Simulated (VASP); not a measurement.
VASP runs on PtSe₂ (space group P-3m1) share one base input (LDA (Ceperley-Alder, Perdew-Zunger), plane waves, VASP's LDA PAW potentials (set 64)) and change the settings named in each case.

### POSCAR
```
PtSe2
1
    1.8773090000    -3.2515950000     0.0000000000
    1.8773090000     3.2515950000     0.0000000000
    0.0000000000     0.0000000000     5.1135280000
Pt Se
1 2
Direct
  0.0000000000   0.0000000000   0.0000000000
  0.3333330000   0.6666670000   0.2550000000
  0.6666670000   0.3333330000   0.7450000000
```

File KPOINTS:
```
Automatic mesh
0
G
 8 8 5
```

### INCAR
```
SYSTEM = PtSe2
LREAL = .False.   # projection in real space or not
LMAXMIX = 6
ISIF = 2
NELM = 100
LCHARG = .False.
LASPH = .True.   # aspherical one-centre terms
PREC = Accurate
LWAVE = .False.
ENCUT = 300
SIGMA = 0.01
EDIFF = 1E-6
ISMEAR = -1   # Fermi-Dirac
ALGO = Normal   # blocked Davidson
```

POTCAR, in this order: Pt Se (LDA.64 set). Program: vasp_std.

| change | E(σ→0) (eV/atom) | pressure (GPa) | largest force (eV/Å) | −TS (eV) |
|---|---|---|---|---|
| base run | -5.6784 | -5.01 | 0.331 | -0.0007 |
| GGA = PS, POTCAR Pt Se (PBE.64 set) | -5.2966 | [?] | [?] | -0.0008 |
| GGA_COMPAT = .FALSE., LNONCOLLINEAR = .TRUE., LSORBIT = .TRUE., MAGMOM = 0.0 0.0 0.0 0.0 0.0 0.0 0.0 0.0 0.0, program vasp_ncl | -5.8139 | [?] | [?] | -0.0004 |
| KPOINTS 4×4×3 Γ-centred mesh | -5.6958 | -5.28 | 0.477 | -0.0014 |

Task: Complete the blanks.

Result: 
- GGA = PS, POTCAR Pt Se (PBE.64 set), pressure (GPa): -2.82
- GGA = PS, POTCAR Pt Se (PBE.64 set), largest force (eV/Å): 0.235
- GGA_COMPAT = .FALSE., LNONCOLLINEAR = .TRUE., LSORBIT = .TRUE., MAGMOM = 0.0 0.0 0.0 0.0 0.0 0.0 0.0 0.0 0.0, program vasp_ncl, pressure (GPa): -4.83
- GGA_COMPAT = .FALSE., LNONCOLLINEAR = .TRUE., LSORBIT = .TRUE., MAGMOM = 0.0 0.0 0.0 0.0 0.0 0.0 0.0 0.0 0.0, program vasp_ncl, largest force (eV/Å): 0.297

Energies of different potentials or functionals have different zeros.  Unless said otherwise, spin-orbit coupling is left out, though it shifts the bands of the heavy elements here. At 300 eV the pressure can carry a Pulay error. No mesh denser than 8×8×5 was run, so small shifts in force and pressure, such as those from spin-orbit coupling, may partly hang on the mesh. With smearing this narrow, the small differences in −TS can be mesh noise.

Left out are runs that ran out of time, are held back, or changed the cell or the kind of run, fixed moments of cells without a moment, rows past the twelfth, gaps on odd meshes, pressures of charged cells and columns that move by less than the noise.

The structure is a typed PtSe2 crystal (P-3m1). The cell was not relaxed at this level, forces remain on its atoms, its lattice was scaled by up to 2.5 %.
